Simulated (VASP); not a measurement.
# SbAs (Fm-3m) in VASP: notebook, part 2 of 2

VASP 6.6.1. Earlier steps stand in the parts before.

## Step 3: Relaxation of cell and atoms, PBE (cell and atoms relaxed from a first guess)

INCAR

```
SYSTEM = SbAs
ALGO = Normal
EDIFF = 1E-6
EDIFFG = -0.005
ENCUT = 600
GGA = PE
IBRION = 2
ISIF = 3
ISMEAR = -1
LASPH = .True.
LCHARG = .False.
LREAL = .False.
LWAVE = .False.
NELM = 100
NSW = 100
PREC = Accurate
SIGMA = 0.03
```

KPOINTS

```
k-points
0
Gamma
  13 13 13
  0 0 0
```

POSCAR

```
SbAs
1.0
    0.0000000000      2.6855498755      2.6855498755
    2.6855498755      0.0000000000      2.6855498755
    2.6855498755      2.6855498755      0.0000000000
As Sb
1 1
Direct
    0.0000000000      0.0000000000      0.0000000000
    0.5000000000      0.5000000000      0.5000000000
```

Potentials or basis: VASP PAW PBE potentials, release 64 (As, Sb).

The run is started by

```console
> cat potpaw_PBE.64/As/POTCAR potpaw_PBE.64/Sb/POTCAR > POTCAR
> mpirun -np 1 vasp_std > vasp.out
```

OUTCAR:

```text
SYSTEM = SbAs
   EDIFF = 1E-6
   EDIFFG = -0.005
   ENCUT = 600
   GGA = PE
   IBRION = 2
   ISIF = 3
   ISMEAR = -1
   LASPH = .True.
   LREAL = .False.
   NELM = 100
   NSW = 100
   PREC = Accurate

 ion  position               nearest neighbor table
   1  0.000  0.000  0.000-   2 2.69   2 2.69   2 2.69   2 2.69   2 2.69   2 2.69
   2  0.500  0.500  0.500-   1 2.69   1 2.69   1 2.69   1 2.69   1 2.69   1 2.69

  LATTYP: Found a face centered cubic cell.
 ALAT       =     5.3710997510

  Lattice vectors:

 A1 = (   0.0000000000,   2.6855498755,   2.6855498755)
 A2 = (   2.6855498755,   0.0000000000,   2.6855498755)
 A3 = (   2.6855498755,   2.6855498755,   0.0000000000)

Analysis of symmetry for initial positions (statically):
=====================================================================
 Subroutine PRICEL returns:
 Original cell was already a primitive cell.

 Routine SETGRP: Setting up the symmetry group for a
 face centered cubic supercell.

 Subroutine GETGRP returns: Found 48 space group operations
 (whereof 48 operations were pure point group operations)
 out of a pool of 48 trial point group operations.

The static configuration has the point symmetry O_h .

Analysis of symmetry for dynamics (positions and initial velocities):
=====================================================================
 Subroutine PRICEL returns:
 Original cell was already a primitive cell.

 Routine SETGRP: Setting up the symmetry group for a
 face centered cubic supercell.

 Subroutine GETGRP returns: Found 48 space group operations
 (whereof 48 operations were pure point group operations)
 out of a pool of 48 trial point group operations.

The dynamic configuration has the point symmetry O_h .

 Subroutine INISYM returns: Found 48 space group operations
 (whereof 48 operations are pure point group operations),
 and found     1 'primitive' translations

----------------------------------------------------------------------------------------

                                     Primitive cell

[... 96 lines left out ...]
   ISIF   =      3    stress and relaxation
   ISYM   =      2    0-nonsym 1-usesym 2-fastsym
   POTIM  = 0.5000    time-step for ionic-motion
   TEBEG  =    0.0;   TEEND  =   0.0 temperature during run
   PSTRESS=    0.0 pullay stress
   NELECT =      10.0000    total number of electrons
   NUPDOWN=      -1.0000    fix difference up-down
   EMIN   =  10.00;   EMAX   =-10.00  energy-range for DOS
   EFERMI =   0.00;   METHOD = LEGACY
   ISMEAR =    -1;   SIGMA  =   0.03  broadening in eV -4-tet -1-fermi 0-gaus
   EFERMI_NEDOS =   21; number of points for ismear=-14 and -15
   IALGO  =     38    algorithm
   IMIX   =      4    mixing-type and parameters
     AMIX     =   0.40;   BMIX     =  1.00
     AMIX_MAG =   1.60;   BMIX_MAG =  1.00
  volume/ion in A,a.u.               =      19.37       130.71
  Fermi-wavevector in a.u.,A,eV,Ry     =   1.042393  1.969838 14.783870  1.086584
  Thomas-Fermi vector in A             =   2.177056
   LORBIT       =      0    0 simple, 1 ext, 2 COOP (PROOUT), +10 PAW based schemes
   GGA     = PE    functional components
   LHFCALC =     F    Hartree Fock is set to
   AEXX    =    0.0000 exact exchange contribution
   IVDW    =     0    specifies the selected vdW correction
   LEPSILON=     F    determine dielectric tensor
   LRPA    =     F    only Hartree local field effects (RPA)
 conjugate gradient relaxation of ions
 non-spin polarized calculation
  energy-cutoff  :      600.00
  volume of cell :       38.74
 maximum number of plane-waves:      1311
   NGX = 15   NGY = 15   NGZ = 15

--------------------------------------- Ionic step        1  -------------------------------------------

 number of electron      10.0000001 magnetization

 Free energy of the ion-electron system (eV)
  ---------------------------------------------------
  ext. energy  EPLUGINS =         0.00000000
  ---------------------------------------------------
  free energy    TOTEN  =        -7.86463530 eV

  energy without entropy =       -7.86236175  energy(sigma->0) =       -7.86349853

 E-fermi :  10.1411     XC(G=0): -11.0650

 val. band max:       10.1351610637   @ k =  -0.4615   0.0769   0.0000
 cond. band min:      10.1742483608   @ k =   0.3846   0.0000   0.0000
 fundamental gap:      0.0390872971
 Fermi energy:        10.1410822582
[... 686 lines left out ...]
  FREE ENERGIE OF THE ION-ELECTRON SYSTEM (eV)
  ---------------------------------------------------
  free  energy   TOTEN  =        -8.7109228786 eV

  energy  without entropy=       -8.7085020875  energy(sigma->0) =       -8.70971248

[... ionic steps 4 to 18 ...]

--------------------------------------- Ionic step       19  -------------------------------------------

 number of electron      10.0000002 magnetization

------------------------ aborting loop because EDIFF is reached ----------------------------------------
[... 67 lines left out ...]
--------------------------------------- Ionic step       21  -------------------------------------------

 number of electron      10.0000002 magnetization

 Free energy of the ion-electron system (eV)
  ---------------------------------------------------
  ext. energy  EPLUGINS =         0.00000000
  ---------------------------------------------------
  free energy    TOTEN  =        -8.71111645 eV

  energy without entropy =       -8.70863839  energy(sigma->0) =       -8.70987742

 E-fermi :   6.5927     XC(G=0):  -9.9224

 val. band max:        6.5773247208   @ k =   0.2308   0.1538   0.0769
 cond. band min:       6.6041373735   @ k =  -0.3077   0.0769   0.0000
 fundamental gap:      0.0268126527
 Fermi energy:         6.5927197314
[... 317 lines left out ...]
  FREE ENERGIE OF THE ION-ELECTRON SYSTEM (eV)
  ---------------------------------------------------
  free  energy   TOTEN  =        -8.7111164467 eV

  energy  without entropy=       -8.7086383931  energy(sigma->0) =       -8.70987742

 reached required accuracy - stopping structural energy minimisation
```

Run time: 2 min. Hardware: 1 thread of AMD EPYC 9R45 (Zen 5), shared host; peak memory 0.18 GiB.

What came out:

- Free energy: -8.7111 eV
- Relaxed volume: 25.03 Å³/atom
- Relaxed cell: a = 4.137 Å, b = 4.137 Å, c = 4.137 Å, α = 60.00°, β = 60.00°, γ = 60.00°
- Space group after relaxing (to 0.05 Å): Fm-3m (No. 225)
- Energy gained by relaxing: 423.2 meV/atom
- Ionic steps: 21
- Pressure after relaxing: 0.0 GPa
- Band gap on the k mesh: none (metal or under the smearing width)

Step by step:
```
step  energy change (eV)  largest force (eV/Å)  pressure (GPa)  volume (Å³)
   1              0.0000                0.0000           30.51        38.74
   2             -0.3684                0.0000           -9.30        63.31
   3             -0.8463                0.0000           -0.28        50.27
   4             -0.8465                0.0000            0.05        50.02
   5             -0.8465                0.0000            0.05        50.02
   6             -0.8465                0.0000            0.05        50.02
   7             -0.8465                0.0000            0.05        50.02
   8             -0.8465                0.0000            0.05        50.02
   9             -0.8465                0.0000            0.05        50.02
  10             -0.8465                0.0000            0.05        50.02
  11             -0.8465                0.0000            0.05        50.02
  12             -0.8465                0.0000            0.05        50.02
  13             -0.8465                0.0000            0.05        50.02
  14             -0.8465                0.0000            0.05        50.02
  15             -0.8465                0.0000            0.05        50.02
  16             -0.8465                0.0000            0.05        50.02
  17             -0.8465                0.0000            0.05        50.02
  18             -0.8465                0.0000            0.05        50.02
  19             -0.8465                0.0000            0.04        50.03
  20             -0.8465                0.0000            0.04        50.04
  21             -0.8465                0.0000           -0.01        50.06
```

Final structure:
```
As Sb
1.0
     0.00000    2.92518    2.92518
     2.92518    0.00000    2.92518
     2.92518    2.92518    0.00000
As Sb
1 1
Direct
  0.00000 0.00000 0.00000
  0.50000 0.50000 0.50000
```

Caveat: the volume moved by over 15 % at a fixed basis, so the end points are rough. Spin-orbit coupling is left out, which matters for the levels of Sb.
